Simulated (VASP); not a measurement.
Calculation: revPBE GGA, VASP's PBE PAW potentials (set 64) (plane waves; VASP).

The input files of a VASP run:

INCAR:
```
SYSTEM  =  HfO2
PREC  =  Accurate; ENCUT  =  520; LREAL  =  .False.
LASPH  =  .True.
EDIFF  =  1E-6; NELM  =  100; ALGO  =  Normal
LMAXMIX  =  6
ISMEAR  =  0; SIGMA  =  0.05
GGA  =  RE
IBRION  =  2; NSW  =  60; ISIF  =  3
EDIFFG  =  -0.02
LWAVE  =  .False.; LCHARG  =  .False.
```

KPOINTS:
```
Automatic mesh
0
Gamma
7 7 7
0 0 0
```

File POSCAR:
```
HfO2
1
   -0.0000000000     2.5486918660     2.5486918660
    2.5486918660    -0.0000000000     2.5486918660
    2.5486918660     2.5486918660     0.0000000000
Hf O
1 2
Direct
  0.0000000000   0.0000000000   0.0000000000
  0.2500000000   0.2500000000   0.2500000000
  0.7500000000   0.7500000000   0.7500000000
```

POTCAR, in this order: Hf_pv O (PBE.64 set). Program: vasp_std.

The resulting files:

### OUTCAR
```
 ion  position               nearest neighbor table
   1  0.000  0.000  0.000-   3 2.21   3 2.21   3 2.21   2 2.21   2 2.21   2 2.21   3 2.21   2 2.21
  LATTYP: Found a face centered cubic cell.
 ALAT       =     5.0973837320
 Subroutine PRICEL returns:
 Original cell was already a primitive cell.
 Subroutine GETGRP returns: Found 48 space group operations
The static configuration has the point symmetry O_h .
The dynamic configuration has the point symmetry O_h .
 Subroutine INISYM returns: Found 48 space group operations
 Subroutine IBZKPT returns following result:
 Found     20 irreducible k-points:

 Following reciprocal coordinates:
            Coordinates               Weight
  0.000000  0.000000  0.000000      1.000000
  0.142857  0.000000  0.000000      8.000000
  0.285714  0.000000  0.000000      8.000000
  0.428571  0.000000  0.000000      8.000000
  0.142857  0.142857  0.000000      6.000000
  0.285714  0.142857  0.000000     24.000000
  0.428571  0.142857  0.000000     24.000000
 -0.428571  0.142857  0.000000     24.000000
 -0.285714  0.142857  0.000000     24.000000
 -0.142857  0.142857  0.000000     12.000000
  0.285714  0.285714  0.000000      6.000000
  0.428571  0.285714  0.000000     24.000000
 -0.428571  0.285714  0.000000     24.000000
 -0.285714  0.285714  0.000000     12.000000
  0.428571  0.428571  0.000000      6.000000
 -0.428571  0.428571  0.000000     12.000000
  0.428571  0.285714  0.142857     24.000000
 -0.428571  0.285714  0.142857     48.000000
 -0.428571  0.428571  0.142857     24.000000
 -0.285714  0.428571  0.142857     24.000000
   k-points           NKPTS =     20   k-points in BZ     NKDIM =     20   number of bands    NBANDS=     15
   number of dos      NEDOS =    301   number of ions     NIONS =      3
   total plane-waves  NPLWV =  21952
   dimension x,y,z NGX =    28 NGY =   28 NGZ =   28
   dimension x,y,z NGXF=    56 NGYF=   56 NGZF=   56
...
```

File OSZICAR:
```
       N       E                     dE             d eps       ncg     rms          rms(c)
DAV:   1     0.102066914778E+03    0.10207E+03   -0.12974E+04   600   0.144E+03
DAV:   2    -0.309725691316E+02   -0.13304E+03   -0.12873E+03   761   0.318E+02
DAV:   3    -0.348467353300E+02   -0.38742E+01   -0.38710E+01   782   0.544E+01
DAV:   4    -0.348668455448E+02   -0.20110E-01   -0.20109E-01   726   0.425E+00
DAV:   5    -0.348670211482E+02   -0.17560E-03   -0.17560E-03   775   0.362E-01    0.464E+01
DAV:   6    -0.291954285644E+02    0.56716E+01   -0.30166E+01   677   0.385E+01    0.419E+01
DAV:   7    -0.291152980251E+02    0.80131E-01   -0.74888E-01   733   0.803E+00    0.285E+01
DAV:   8    -0.291051002353E+02    0.10198E-01   -0.26131E-01   761   0.535E+00    0.600E+00
DAV:   9    -0.290926676946E+02    0.12433E-01   -0.49370E-02   726   0.199E+00    0.165E+00
DAV:  10    -0.290932064892E+02   -0.53879E-03   -0.57763E-03   723   0.598E-01    0.380E-01
DAV:  11    -0.290931747827E+02    0.31706E-04   -0.37431E-04   782   0.162E-01    0.269E-01
DAV:  12    -0.290932097770E+02   -0.34994E-04   -0.14102E-04   755   0.841E-02    0.796E-02
DAV:  13    -0.290932116673E+02   -0.18903E-05   -0.32144E-06   757   0.151E-02    0.241E-02
DAV:  14    -0.290932121810E+02   -0.51370E-06   -0.15913E-06   583   0.978E-03
   1 F= -.29093212E+02 E0= -.29093212E+02  d E =-.290932E+02
```

OUTCAR:
```
------------------------ aborting loop because EDIFF is reached ----------------------------------------
  FORCE on cell =-STRESS in cart. coord.  units (eV):
  Direction    XX          YY          ZZ          XY          YZ          ZX
  --------------------------------------------------------------------------------------
  Total        0.0008664      0.0008664      0.0008664      0.0000000      0.0000000      0.0000000
  in kB        0.0419223      0.0419223      0.0419223      0.0000000      0.0000000      0.0000000
  external PRESSURE =       0.0419223 kB  Pullay stress =       0.0000000 kB
  volume of cell :       33.11
      direct lattice vectors                 reciprocal lattice vectors
     0.000000000  2.548691866  2.548691866    -0.196179070  0.196179070  0.196179070
     2.548691866  0.000000000  2.548691866     0.196179070 -0.196179070  0.196179070
     2.548691866  2.548691866  0.000000000     0.196179070  0.196179070 -0.196179070
 POSITION                                       TOTAL-FORCE (eV/Angst)
 -----------------------------------------------------------------------------------
      0.00000      0.00000      0.00000         0.000000      0.000000     -0.000000
      1.27435      1.27435      1.27435         0.000000      0.000000      0.000000
      3.82304      3.82304      3.82304        -0.000000     -0.000000     -0.000000
 -----------------------------------------------------------------------------------
    total drift:                                0.000000      0.000000      0.000000
  FREE ENERGIE OF THE ION-ELECTRON SYSTEM (eV)
  ---------------------------------------------------
  free  energy   TOTEN  =       -29.0932121810 eV

  energy  without entropy=      -29.0932121810  energy(sigma->0) =      -29.09321218

 reached required accuracy - stopping structural energy minimisation
```
(Selected blocks of OUTCAR.)

OUTCAR:
```
 val. band max:        4.1593381303   @ k =  -0.4286   0.4286   0.0000

 cond. band min:       8.1439891488   @ k =   0.0000   0.0000   0.0000


 Fermi energy:         4.3773627744

 k-point     1 :       0.0000    0.0000    0.0000
  band No.  band energies     occupation
      1     -25.5586      2.00000
      2     -25.5586      2.00000
      3     -25.5586      2.00000
      4     -14.4397      2.00000
      5     -11.5170      2.00000
      6      -0.9860      2.00000
      7      -0.9860      2.00000
      8      -0.9860      2.00000
      9       3.6509      2.00000
     10       3.6509      2.00000
     11       3.6509      2.00000
     12       8.1440      0.00000
     13       8.1440      0.00000
     14      10.0707      0.00000
     15      14.4763      0.00000

 k-point     2 :       0.1429    0.0000    0.0000
  band No.  band energies     occupation
      1     -25.6376      2.00000
      2     -25.5672      2.00000
      3     -25.5672      2.00000
      4     -14.1852      2.00000
      5     -11.7217      2.00000
      6      -0.7963      2.00000
      7      -0.7963      2.00000
      8      -0.4716      2.00000
      9       3.0807      2.00000
     10       3.3066      2.00000
     11       3.3066      2.00000
     12       8.4871      0.00000
     13       8.4871      0.00000
     14      10.8287      0.00000
     15      13.6632      0.00000

 k-point     3 :       0.2857    0.0000    0.0000
  band No.  band energies     occupation
      1     -25.8076      2.00000
      2     -25.5867      2.00000
      3     -25.5867      2.00000
      4     -13.6287      2.00000
      5     -12.0899      2.00000
      6      -0.3566      2.00000
      7      -0.3566      2.00000
      8       0.6402      2.00000
      9       2.0537      2.00000
     10       2.7438      2.00000
     11       2.7438      2.00000
     12       8.8991      0.00000
     13       8.8991      0.00000
     14      11.2078      0.00000
     15      13.5436      0.00000
...
```

Unless said otherwise, spin-orbit coupling is left out, though it shifts the bands of the heavy elements here.

The compound is HfO2 in the fluorite structure, the high-temperature cubic form, which is unstable at 0 K; the monoclinic form is the stable one. It was relaxed first. The start is the result of an earlier pass. The band edges are those of the 7×7×7 mesh, which misses the zone-boundary point X, close to the highest valence state found, so the gap read from them is too wide.
